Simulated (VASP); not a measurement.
OSZICAR of a VASP run on CsI (CsCl type):

OSZICAR:
```
       N       E                     dE             d eps       ncg     rms          rms(c)
DAV:   1     0.944703547333E+02    0.94470E+02   -0.60890E+03   240   0.107E+03
DAV:   2     0.284595202251E+01   -0.91624E+02   -0.87753E+02   360   0.169E+02
DAV:   3    -0.513149968096E+01   -0.79775E+01   -0.79607E+01   308   0.562E+01
DAV:   4    -0.525622420728E+01   -0.12472E+00   -0.12470E+00   272   0.872E+00
DAV:   5    -0.525820433770E+01   -0.19801E-02   -0.19800E-02   312   0.114E+00    0.182E+00
DAV:   6    -0.509849441040E+01    0.15971E+00   -0.21690E-01   268   0.207E+00    0.141E+00
DAV:   7    -0.506951025784E+01    0.28984E-01   -0.21997E-01   280   0.223E+00    0.780E-01
DAV:   8    -0.508034567806E+01   -0.10835E-01   -0.22614E-02   264   0.108E+00    0.113E-01
DAV:   9    -0.508138719821E+01   -0.10415E-02   -0.27225E-03   272   0.342E-01    0.863E-02
DAV:  10    -0.508168410140E+01   -0.29690E-03   -0.54588E-04   276   0.209E-01    0.331E-02
DAV:  11    -0.508168512481E+01   -0.10234E-05   -0.34735E-05   300   0.316E-02    0.144E-02
DAV:  12    -0.508169198811E+01   -0.68633E-05   -0.17740E-05   272   0.388E-02    0.136E-03
DAV:  13    -0.508169218955E+01   -0.20144E-06   -0.13524E-07   208   0.296E-03
   1 F= -.50816922E+01 E0= -.50816922E+01  d E =-.508169E+01
```

Question: Which electronic solver shows in the log?

Answer: It is blocked Davidson (ALGO = Normal, or the opening steps of other solvers). The INCAR had ALGO = Normal.

Question: Can the final energy be trusted as converged?

Answer: The run converged. It stopped with EDIFF = 1E-6, NELM = 100, NSW = 60 and EDIFFG = -0.01 after 1 ionic step (RPBE GGA, plane waves, VASP's PBE PAW potentials (set 64)).

The compound is CsI in the CsCl type structure. It was relaxed first, which changed the volume by +21 %. The start is the result of an earlier pass.
